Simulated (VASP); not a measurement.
A 71-atom supercell of GaN (wurtzite) holds Ga vacancy in charge state -2. It is relaxed twice, with the total moment held at 1 and at 3 μB. All values below come from PBE GGA, VASP's PBE PAW potentials (set 64) (plane waves; VASP 6.6.1). Numerical set-up: PREC = Normal, LREAL = Auto, ISYM = 0, NELECT = 287.0, EDIFF = 1E-5, 400 eV cut-off, 1×1×1 Γ-centred mesh, Gaussian smearing of 0.050 eV, potentials Ga N.

The cell is charged, with a uniform compensating background. The supercell is sampled at Γ alone, which is coarse: total energies, pressure and levels can be off, energies of defects by several tenths of an eV.

Task: Which spin state lies lower, and by how much?

Result: The state with 1 μB lies lower, by 0.77 eV. In it, smearing spreads the hole over degenerate spin-down levels, so a distorted state with a localised hole, which could lie lower still, was not reached. The state with 3 μB has an electron raised into a conduction-like level, so the difference also depends on PBE's gap, which is too small.

The cell is a supercell with a defect, built from GaN (wurtzite).
